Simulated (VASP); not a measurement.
Level of theory: PBE GGA, VASP's PBE PAW potentials (set 64) (plane waves; VASP).

A VASP calculation is set up with these files.

POSCAR:
```
Fe3N
1.0
  0.0000000000   2.9466660000   2.9466660000
  2.9466660000   0.0000000000   2.9466660000
  2.9466660000   2.9466660000   0.0000000000
N Fe
1 3
Direct
  0.0000000000   0.0000000000   0.0000000000
  0.5000000000   0.5000000000   0.5000000000
  0.2500000000   0.2500000000   0.2500000000
  0.7500000000   0.7500000000   0.7500000000
```

### INCAR
```
SYSTEM = Fe3N
PREC = Accurate
ENCUT = 520
EDIFF = 1E-6
NELM = 100
ALGO = Normal
LREAL = .FALSE.
LASPH = .TRUE.
ISMEAR = 0
SIGMA = 0.05
GGA = PE
LMAXMIX = 4
ISPIN = 2
MAGMOM = 0.0 4.0 4.0 4.0
LORBIT = 10
LWAVE = .FALSE.
LCHARG = .FALSE.
ISIF = 2
KSPACING = 0.6
KGAMMA = .FALSE.
```

POTCAR, in this order: N Fe (PBE.64 set). Program: vasp_std.

Output

### OUTCAR
```
 ion  position               nearest neighbor table
   1  0.000  0.000  0.000-
   2  0.500  0.500  0.500-   3 2.55   3 2.55   3 2.55   4 2.55   4 2.55   4 2.55   4 2.55   3 2.55
  LATTYP: Found a face centered cubic cell.
 ALAT       =     5.8933320000
 Subroutine PRICEL returns:
 Original cell was already a primitive cell.
 Subroutine GETGRP returns: Found 48 space group operations
The static configuration has the point symmetry O_h .
The dynamic configuration has the point symmetry O_h .
The overall configuration has the point symmetry O_h .
 Subroutine INISYM returns: Found 48 space group operations
 Subroutine IBZKPT returns following result:
 Found     10 irreducible k-points:

 Following reciprocal coordinates:
            Coordinates               Weight
  0.125000  0.125000  0.125000      8.000000
  0.375000  0.125000  0.125000     24.000000
 -0.375000  0.125000  0.125000     24.000000
 -0.125000  0.125000  0.125000     24.000000
  0.375000  0.375000  0.125000     24.000000
 -0.375000  0.375000  0.125000     48.000000
 -0.125000  0.375000  0.125000     48.000000
 -0.375000 -0.375000  0.125000     24.000000
...
```

OSZICAR:
```
       N       E                     dE             d eps       ncg     rms          rms(c)
DAV:   1     0.192477947008E+03    0.19248E+03   -0.12884E+04   960   0.145E+03
DAV:   2    -0.143766156107E+02   -0.20685E+03   -0.19588E+03   960   0.298E+02
DAV:   3    -0.322270339593E+02   -0.17850E+02   -0.15763E+02  1376   0.949E+01
DAV:   4    -0.328112150504E+02   -0.58418E+00   -0.58106E+00   968   0.182E+01
DAV:   5    -0.328185537206E+02   -0.73387E-02   -0.73382E-02  1128   0.192E+00    0.199E+01
DAV:   6    -0.421065349649E+02   -0.92880E+01   -0.53603E+01  1312   0.128E+02    0.500E+01
DAV:   7    -0.338488484851E+02    0.82577E+01   -0.82917E+01  1168   0.115E+02    0.341E+01
DAV:   8    -0.282362182838E+02    0.56126E+01   -0.15750E+01  1304   0.625E+01    0.585E+00
DAV:   9    -0.285221731147E+02   -0.28595E+00   -0.20905E+00  1040   0.138E+01    0.413E+00
DAV:  10    -0.285423462892E+02   -0.20173E-01   -0.10479E-01  1240   0.368E+00    0.268E+00
DAV:  11    -0.285396088581E+02    0.27374E-02   -0.42755E-02  1360   0.168E+00    0.136E+00
DAV:  12    -0.285367846347E+02    0.28242E-02   -0.22378E-02  1496   0.179E+00    0.699E-01
DAV:  13    -0.285393930488E+02   -0.26084E-02   -0.46088E-03  1256   0.940E-01    0.274E-01
DAV:  14    -0.285392370478E+02    0.15600E-03   -0.16291E-03  1296   0.559E-01    0.783E-02
DAV:  15    -0.285392728104E+02   -0.35763E-04   -0.24980E-04  1248   0.165E-01    0.385E-02
DAV:  16    -0.285392720596E+02    0.75079E-06   -0.22182E-05  1120   0.586E-02    0.279E-02
DAV:  17    -0.285392747987E+02   -0.27391E-05   -0.29621E-06   888   0.235E-02    0.126E-02
DAV:  18    -0.285392751686E+02   -0.36989E-06   -0.43402E-06   936   0.168E-02
   1 F= -.28539275E+02 E0= -.28536470E+02  d E =-.561028E-02  mag=     9.2637
```

### OUTCAR
```
------------------------ aborting loop because EDIFF is reached ----------------------------------------
  FORCE on cell =-STRESS in cart. coord.  units (eV):
  Direction    XX          YY          ZZ          XY          YZ          ZX
  --------------------------------------------------------------------------------------
  Total       -5.6694853     -5.6694853     -5.6694853      0.0000000     -0.0000000      0.0000000
  in kB     -177.5135398   -177.5135398   -177.5135398      0.0000000     -0.0000000      0.0000000
  external PRESSURE =    -177.5135398 kB  Pullay stress =       0.0000000 kB
  volume of cell :       51.17
      direct lattice vectors                 reciprocal lattice vectors
     0.000000000  2.946666000  2.946666000    -0.169683296  0.169683296  0.169683296
     2.946666000  0.000000000  2.946666000     0.169683296 -0.169683296  0.169683296
     2.946666000  2.946666000  0.000000000     0.169683296  0.169683296 -0.169683296
 POSITION                                       TOTAL-FORCE (eV/Angst)
 -----------------------------------------------------------------------------------
      0.00000      0.00000      0.00000         0.000000     -0.000000      0.000000
      2.94667      2.94667      2.94667         0.000000     -0.000000      0.000000
      1.47333      1.47333      1.47333        -0.000000     -0.000000     -0.000000
      4.42000      4.42000      4.42000         0.000000      0.000000      0.000000
 -----------------------------------------------------------------------------------
    total drift:                               -0.000000     -0.000000      0.000000
  FREE ENERGIE OF THE ION-ELECTRON SYSTEM (eV)
  ---------------------------------------------------
  free  energy   TOTEN  =       -28.5392751686 eV

  energy  without entropy=      -28.5336648863  energy(sigma->0) =      -28.53647003

 total charge

# of ion       s       p       d       tot
------------------------------------------
    1        1.334   2.043   0.000   3.377
    2        0.437   0.328   6.267   7.032
    3        0.369   0.320   6.116   6.805
    4        0.369   0.320   6.116   6.805
--------------------------------------------------
tot          2.509   3.012  18.499  24.020

 magnetization (x)

# of ion       s       p       d       tot
------------------------------------------
    1        0.018   0.310   0.000   0.328
    2       -0.040  -0.004   2.767   2.723
    3       -0.005  -0.013   3.046   3.029
    4       -0.005  -0.013   3.046   3.029
--------------------------------------------------
tot         -0.030   0.280   8.859   9.108
```
(Selected blocks of OUTCAR.)

OUTCAR:
```
 val. band max:        4.3286673635   @ k =  -0.3750   0.3750   0.3750

 cond. band min:       4.4139735275   @ k =  -0.3750   0.3750   0.1250


 Fermi energy:         4.3621581559

 spin component 1

 k-point     1 :       0.1250    0.1250    0.1250
  band No.  band energies     occupation
      1      -9.6110      1.00000
      2      -0.7664      1.00000
      3      -0.1472      1.00000
      4      -0.1472      1.00000
      5       0.5207      1.00000
      6       0.5207      1.00000
      7       0.9747      1.00000
      8       1.5038      1.00000
      9       1.5038      1.00000
     10       1.6069      1.00000
     11       2.5061      1.00000
     12       2.6140      1.00000
     13       2.6140      1.00000
     14       2.9192      1.00000
     15       2.9192      1.00000
     16       3.0048      1.00000
     17       3.0048      1.00000
     18       4.0767      1.00000
     19       4.0767      1.00000
     20       4.2324      0.99988
     21       9.3947      0.00000
     22      10.5899      0.00000
     23      10.5899      0.00000
     24      12.7935      0.00000

 k-point     2 :       0.3750    0.1250    0.1250
  band No.  band energies     occupation
      1      -9.3789      1.00000
      2      -1.4228      1.00000
      3      -0.2160      1.00000
      4       0.0274      1.00000
      5       0.7748      1.00000
      6       1.0698      1.00000
      7       1.2018      1.00000
      8       1.2858      1.00000
      9       1.4041      1.00000
     10       1.8679      1.00000
     11       2.0921      1.00000
     12       2.1833      1.00000
     13       2.5607      1.00000
     14       2.8473      1.00000
     15       2.8844      1.00000
     16       3.1542      1.00000
     17       3.2367      1.00000
     18       3.9818      1.00000
     19       4.0721      1.00000
     20       4.4490      0.00700
     21       7.5367      0.00000
     22       8.7068      0.00000
...
```

The moments were started parallel, and other spin orders were not tried in this run.

The structure was generated: Fe3N was put into the D03 type (Fm-3m), which need not be its known phase. The cell was not relaxed at this level. The run is one of a series of settings (KGAMMA = .FALSE., KSPACING = 0.6, KPOINTS file removed against the base run), some of them coarse on purpose. The k-mesh here is coarse, and the small gap between the printed valence and conduction band edges is an artefact of it: levels near the Fermi energy are partly filled, and the crystal is a metal.
